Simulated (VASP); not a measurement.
# InBiS3 (Pm-3m) in VASP: further runs, part 2 of 2

VASP 6.6.1.

## Step 4: Single point, r2SCAN+rVV10

This run uses another cell than the first one, of 27.20 Å³/atom.

Contents of POSCAR:

```
InBiS3
1.0
    5.1423125215      0.0000000000      0.0000000000
    0.0000000000      5.1423125215      0.0000000000
    0.0000000000      0.0000000000      5.1423125215
In Bi S
1 1 3
Direct
    0.0000000000      0.0000000000      0.0000000000
    0.5000000000      0.5000000000      0.5000000000
    0.0000000000      0.5000000000      0.5000000000
    0.5000000000      0.0000000000      0.5000000000
    0.5000000000      0.5000000000      0.0000000000
```

Contents of INCAR.step1:

```
SYSTEM = InBiS3
PREC     = Accurate       ! precision mode
ENCUT    = 550            ! plane-wave cutoff, eV
ISMEAR   = -1             ! smearing method
SIGMA    = 0.03           ! smearing width, eV
LREAL    = .FALSE.        ! projectors in reciprocal space
LASPH    = .TRUE.         ! aspherical terms in the spheres
NELM     = 120            ! most SCF steps
NBANDS   = 31             ! bands
GGA      = PE             ! functional
ALGO     = Normal         ! electronic algorithm
EDIFF    = 1E-5           ! SCF threshold, eV
LWAVE    = .TRUE.         ! write WAVECAR
LCHARG   = .FALSE.        ! write CHGCAR
GGA_COMPAT= .FALSE.
```

Contents of INCAR.step2:

```
SYSTEM = InBiS3
PREC     = Accurate       ! precision mode
ENCUT    = 550            ! plane-wave cutoff, eV
EDIFF    = 1E-6           ! SCF threshold, eV
ISMEAR   = -1             ! smearing method
SIGMA    = 0.03           ! smearing width, eV
LREAL    = .FALSE.        ! projectors in reciprocal space
LASPH    = .TRUE.         ! aspherical terms in the spheres
NELM     = 120            ! most SCF steps
ALGO     = Normal         ! electronic algorithm
ISIF     = 2              ! what is computed and relaxed
LWAVE    = .FALSE.        ! write WAVECAR
LCHARG   = .FALSE.        ! write CHGCAR
METAGGA  = R2SCAN         ! meta-GGA
LMIXTAU  = .TRUE.       
LUSE_VDW = .TRUE.       
IVDW_NL  = 2            
BPARAM   = 11.95        
CPARAM   = 0.0093       
NBANDS   = 31             ! bands
ISTART   = 1            
GGA_COMPAT= .FALSE.
```

Contents of KPOINTS:

```
regular mesh
0
G
  6 6 6
  0 0 0
```

The run is started by

```console
$ cat potpaw_PBE.64/In_d/POTCAR potpaw_PBE.64/Bi_d/POTCAR potpaw_PBE.64/S/POTCAR > POTCAR
$ cp INCAR.step1 INCAR
$ mpirun -np 1 vasp_std > vasp.out
$ cp INCAR.step2 INCAR
$ mpirun -np 1 vasp_std > vasp.out
```

It took 11 min on 1 thread of Intel Xeon 8259CL, shared host; peak memory 0.55 GiB.

It converged, with:

```
Free energy            : -102.7942 eV
Pressure               : 0.3 GPa
Band gap on the k mesh : zero (bands 23 and 24 overlap by 1.06 eV)
```

Levels at points of the mesh, in eV from the Fermi level:
```tsv
k point	band 20	band 21	band 22	band 23	band 24	band 25	band 26	band 27
(0.00, 0.00, 0.00)	-1.02	-1.02	-0.82	-0.82	-0.82	5.53	5.53	5.53
(0.50, 0.00, 0.00)	-1.11	-0.79	-0.79	-0.48	0.19	3.21	3.81	4.61
(0.50, 0.50, 0.00)	-1.28	-1.12	-0.59	0.24	1.54	2.64	2.64	3.55
(0.50, 0.50, 0.50)	-1.10	0.25	0.25	0.25	2.07	2.07	2.07	2.87
```

Caveat: the PAW data sets were made with another functional, which shifts forces and pressure a little; spin-orbit coupling is left out, which moves the levels of the heavy elements.

## Step 5: Relaxation of cell and atoms, r2SCAN+rVV10

POSCAR, as its differences from that of step 4:

```diff
@@ -2,5 +2,5 @@
 1.0
-    5.1423125215      0.0000000000      0.0000000000
-    0.0000000000      5.1423125215      0.0000000000
-    0.0000000000      0.0000000000      5.1423125215
+    5.1312549070      0.0000000000      0.0000000000
+    0.0000000000      5.1312549070      0.0000000000
+    0.0000000000      0.0000000000      5.1312549070
 In Bi S
```

Contents of INCAR.step1:

```
SYSTEM = InBiS3
  PREC = Accurate
  ENCUT = 550
  ISMEAR = -1
  SIGMA = 0.03
  LREAL = .FALSE.
  LASPH = .TRUE.
  NELM = 120
  GGA = PE
  ALGO = Normal
  EDIFF = 1E-5
  LWAVE = .TRUE.
  LCHARG = .FALSE.
  GGA_COMPAT = .FALSE.
  IBRION = 2
  ISIF = 3
  EDIFFG = -0.005
  NELMIN = 4
  NSW = 100
```

Contents of INCAR.step2:

```
SYSTEM = InBiS3
  PREC = Accurate
  ENCUT = 550
  EDIFF = 1E-7
  ISMEAR = -1
  SIGMA = 0.03
  LREAL = .FALSE.
  LASPH = .TRUE.
  NELM = 120
  ALGO = Normal
  ISIF = 3
  LWAVE = .FALSE.
  LCHARG = .FALSE.
  METAGGA = R2SCAN
  LMIXTAU = .TRUE.
  LUSE_VDW = .TRUE.
  IVDW_NL = 2
  BPARAM = 11.95
  CPARAM = 0.0093
  IBRION = 2
  NSW = 100
  EDIFFG = -0.01
  ISTART = 1
  GGA_COMPAT = .FALSE.
  NELMIN = 4
```

Contents of KPOINTS:

```
Automatic mesh
0
G
  4 4 4
  0 0 0
```

Potentials or basis: VASP PAW PBE potentials, release 64 (In_d, Bi_d, S).

The run is started by

```console
$ cat potpaw_PBE.64/In_d/POTCAR potpaw_PBE.64/Bi_d/POTCAR potpaw_PBE.64/S/POTCAR > POTCAR
$ cp INCAR.step1 INCAR
$ mpirun -np 1 vasp_std > vasp.out
$ cp INCAR.step2 INCAR
$ mpirun -np 1 vasp_std > vasp.out
```

OUTCAR:

```text
SYSTEM = InBiS3
   PREC = Accurate
   ENCUT = 550
   EDIFF = 1E-7
   ISMEAR = -1
   LREAL = .FALSE.
   LASPH = .TRUE.
   NELM = 120
   ISIF = 3
   METAGGA = R2SCAN
   IVDW_NL = 2
   BPARAM = 11.95
   IBRION = 2
   NSW = 100
   EDIFFG = -0.01
   ISTART = 1
   NELMIN = 4

 ion  position               nearest neighbor table
   1  0.000  0.000  0.000-
   2  0.500  0.500  0.500-   3 2.57   4 2.57   5 2.57   5 2.57   4 2.57   3 2.57
   3  0.000  0.500  0.500-   2 2.57   2 2.57
   4  0.500  0.000  0.500-   2 2.57   2 2.57
   5  0.500  0.500  0.000-   2 2.57   2 2.57

  LATTYP: Found a simple cubic cell.
 ALAT       =     5.1312549070

  Lattice vectors:

 A1 = (   5.1312549070,   0.0000000000,   0.0000000000)
 A2 = (   0.0000000000,   5.1312549070,   0.0000000000)
 A3 = (   0.0000000000,   0.0000000000,   5.1312549070)

Analysis of symmetry for initial positions (statically):
=====================================================================
 Subroutine PRICEL returns:
 Original cell was already a primitive cell.

 Routine SETGRP: Setting up the symmetry group for a
 simple cubic supercell.

 Subroutine GETGRP returns: Found 48 space group operations
[... 146 lines left out ...]
 NGX is ok and might be reduce to    40
   NGX = 19   NGY = 19   NGZ = 19

--------------------------------------- Ionic step        1  -------------------------------------------

 number of electron      45.9999971 magnetization

 Free energy of the ion-electron system (eV)
  ---------------------------------------------------
  ext. energy  EPLUGINS =         0.00000000
  ---------------------------------------------------
  free energy    TOTEN  =      -102.81783577 eV

  energy without entropy =     -102.81072265  energy(sigma->0) =     -102.81427921

------------------------ aborting loop because EDIFF is reached ----------------------------------------

  FORCE on cell =-STRESS in cart. coord.  units (eV):
  Direction    XX          YY          ZZ          XY          YZ          ZX
  --------------------------------------------------------------------------------------
  -------------------------------------------------------------------------------------
  Total        0.3089009      0.3089009      0.3089009      0.0000000      0.0000000      0.0000000
  in kB        3.6631861      3.6631861      3.6631861      0.0000000      0.0000000      0.0000000
  external PRESSURE =       3.6631861 kB  Pullay stress =       0.0000000 kB
[... 65 lines left out ...]
--------------------------------------- Ionic step        3  -------------------------------------------

 number of electron      45.9999969 magnetization

 Free energy of the ion-electron system (eV)
  ---------------------------------------------------
  ext. energy  EPLUGINS =         0.00000000
  ---------------------------------------------------
  free energy    TOTEN  =      -102.81896824 eV

  energy without entropy =     -102.81152623  energy(sigma->0) =     -102.81524724

 E-fermi :   3.4138     XC(G=0):  -9.6764

 val. band max:        3.3932884421   @ k =   0.2500   0.0000   0.0000
 cond. band min:       3.6271681838   @ k =   0.5000   0.0000   0.0000
 fundamental gap:      0.2338797417
 Fermi energy:         3.4138154810

 k-point     1 :       0.0000    0.0000    0.0000
  band No.  band energies     occupation
      1     -20.4451      2.00000
      2     -20.4451      2.00000
      3     -20.2757      2.00000
      4     -20.2757      2.00000
      5     -20.2757      2.00000
      6     -11.4206      2.00000
[... 321 lines left out ...]
  FREE ENERGIE OF THE ION-ELECTRON SYSTEM (eV)
  ---------------------------------------------------
  free  energy   TOTEN  =      -102.8189682424 eV

  energy  without entropy=     -102.8115262300  energy(sigma->0) =     -102.81524724

 reached required accuracy - stopping structural energy minimisation
```

OUTCAR.step1:

```text
SYSTEM = InBiS3
   PREC = Accurate
   ENCUT = 550
   ISMEAR = -1
   LREAL = .FALSE.
   LASPH = .TRUE.
   NELM = 120
   GGA = PE
   EDIFF = 1E-5
   IBRION = 2
   ISIF = 3
   EDIFFG = -0.005
   NELMIN = 4
   NSW = 100
[... 314 lines left out ...]
 fundamental gap:      0.0626246515
 Fermi energy:         3.1837831243

 k-point     1 :       0.0000    0.0000    0.0000
  band No.  band energies     occupation
      1     -19.8966      2.00000
      2     -19.8966      2.00000
      3     -19.7813      2.00000
      4     -19.7813      2.00000
      5     -19.7813      2.00000
      6     -10.7588      2.00000
[... 321 lines left out ...]
  FREE ENERGIE OF THE ION-ELECTRON SYSTEM (eV)
  ---------------------------------------------------
  free  energy   TOTEN  =       -17.5308430402 eV

  energy  without entropy=      -17.5190016752  energy(sigma->0) =      -17.52492236

 reached required accuracy - stopping structural energy minimisation
```

Wall time 22 min (1 thread of Intel Xeon 8259CL, shared host); peak memory 0.52 GiB.

What came out:

```
Free energy                           : -102.8190 eV
Relaxed volume                        : 27.22 Å³/atom
Relaxed cell                          : a = 5.144 Å, b = 5.144 Å, c = 5.144 Å, α = 90.00°, β = 90.00°, γ = 90.00°
Space group after relaxing (to 0.1 Å) : Pm-3m (No. 221)
Energy gained by relaxing             : 0.2 meV/atom
Ionic steps                           : 3
Pressure after relaxing               : 0.0 GPa
Band gap on the k mesh                : zero (bands 23 and 24 overlap by 1.06 eV)
```

Step by step:
```
step  energy change (eV)  largest force (eV/Å)  pressure (GPa)  volume (Å³)
   1              0.0000                0.0000            0.37       135.10
   2             -0.0011                0.0000           -0.08       136.32
   3             -0.0011                0.0000            0.00       136.10
```

Final structure:
```
CELL_PARAMETERS angstrom
5.14377 0.00000 0.00000
0.00000 5.14377 0.00000
0.00000 0.00000 5.14377
ATOMIC_POSITIONS crystal
In 0.00000 0.00000 0.00000
Bi 0.50000 0.50000 0.50000
S 0.00000 0.50000 0.50000
S 0.50000 0.00000 0.50000
S 0.50000 0.50000 0.00000
```

Levels at points of the mesh, in eV from the Fermi level:
| k point | band 20 | band 21 | band 22 | band 23 | band 24 | band 25 | band 26 | band 27 |
| --- | --- | --- | --- | --- | --- | --- | --- | --- |
| (0.00, 0.00, 0.00) | -0.95 | -0.95 | -0.74 | -0.74 | -0.74 | 5.67 | 5.67 | 5.67 |
| (0.50, 0.00, 0.00) | -1.04 | -0.72 | -0.72 | -0.39 | 0.21 | 3.34 | 3.82 | 4.75 |
| (0.50, 0.50, 0.00) | -1.21 | -1.09 | -0.47 | 0.31 | 1.55 | 2.65 | 2.65 | 3.69 |
| (0.50, 0.50, 0.50) | -1.07 | 0.32 | 0.32 | 0.32 | 2.07 | 2.07 | 2.07 | 2.88 |

Caveat: the PAW data sets were made with another functional, which shifts forces and pressure a little; spin-orbit coupling is left out, which moves the levels of the heavy elements.

## Step 6: The runs side by side

```tsv
task	level	cell	k mesh	cutoff (eV)	gap on the mesh (eV)	pressure (GPa)
single point	PBEsol	a = 5.131 Å, 5 atoms	4 × 4 × 4	500	none	-0.1
single point	r2SCAN+rVV10	a = 5.142 Å, 5 atoms	4 × 4 × 4	550	none	0.1
single point	r2SCAN+rVV10	a = 5.142 Å, 5 atoms	6 × 6 × 6	550	none	0.3
relaxation of cell and atoms	r2SCAN+rVV10	relaxed from a = 5.131 Å, 5 atoms	4 × 4 × 4	550	none	0.0
```

Alike in all rows: potentials or basis VASP PAW PBE potentials, release 64 (In_d, Bi_d, S); no spin polarisation; smearing fermi-dirac 0.03 eV.

Caveats: the PAW data sets were made with another functional, which shifts forces and pressure a little; spin-orbit coupling is left out, which moves the levels of the heavy elements.

Absolute energies hang on the potentials; compare differences alone.

The gap in the log of VASP goes by the Fermi energy; the results here count the filled bands.